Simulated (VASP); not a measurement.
Data:

```
Co
1.0
    1.22705    -2.12531     0.00000
    1.22705     2.12531     0.00000
    0.00000     0.00000     3.95823
Co
2
Direct
  0.33333   0.66667   0.25000
  0.66667   0.33333   0.75000
```
Starting moments (μB, in the order of the record's atoms Co Co): 1.6 1.6.

The numbers are results of PBEsol GGA, VASP's PBE PAW potentials (set 64) (plane waves; VASP), not measurements. Run with 480 eV cut-off, 24×24×12 Γ-centred mesh, first-order Methfessel-Paxton smearing of 0.10 eV, potentials Co.

Each row applies one change to this cell, which was relaxed at other settings and keeps the small stress of the first row; at a fixed cut-off the stress holds a Pulay part, so it need not integrate to ΔE exactly. Stress is in GPa, positive when the cell is compressed.

```tsv
change	ΔE (meV/atom)	σxx	σyy	σzz	largest shear component, with its sign (GPa)	largest force (eV/Å)	moment (μB)
none	0.0	0.00	0.00	0.15	0.00	0.000	3.11
biaxial strain of +0.5 % in the xy plane	0.9	-2.81	-2.81	-1.09	0.00	0.000	3.14
biaxial strain of -0.5 % in the xy plane	0.9	2.99	2.99	1.43	0.00	0.000	3.09
biaxial strain of +1.0 % in the xy plane	3.6	-5.43	-5.43	-2.25	0.00	0.000	3.16
biaxial strain of -1.0 % in the xy plane	3.8	6.23	6.23	2.81	0.00	0.000	3.07
biaxial strain of +1.5 % in the xy plane	7.9	-7.97	-7.97	-3.40	0.00	0.000	3.18
biaxial strain of -1.5 % in the xy plane	8.8	9.76	9.76	4.29	0.00	0.000	3.06
biaxial strain of +2.0 % in the xy plane	13.9	-10.38	-10.38	-4.50	0.00	0.000	3.19
biaxial strain of -2.0 % in the xy plane	16.2	13.55	13.55	5.86	0.00	0.000	3.06
biaxial strain of +2.5 % in the xy plane	21.5	-12.67	-12.67	-5.57	0.00	0.000	3.20
biaxial strain of -2.5 % in the xy plane	26.0	17.59	17.59	7.52	0.00	0.000	3.05
biaxial strain of +3.0 % in the xy plane	30.6	-14.83	-14.83	-6.62	0.00	0.000	3.21
biaxial strain of -3.0 % in the xy plane	38.4	21.88	21.88	9.28	0.00	0.000	3.04
```

Failed runs are left out, and for metals the shear rows, which the mesh's noise covers.

The compound is Co in the hcp structure. The spin order is the one that the start imposed; others were not tried in this run.
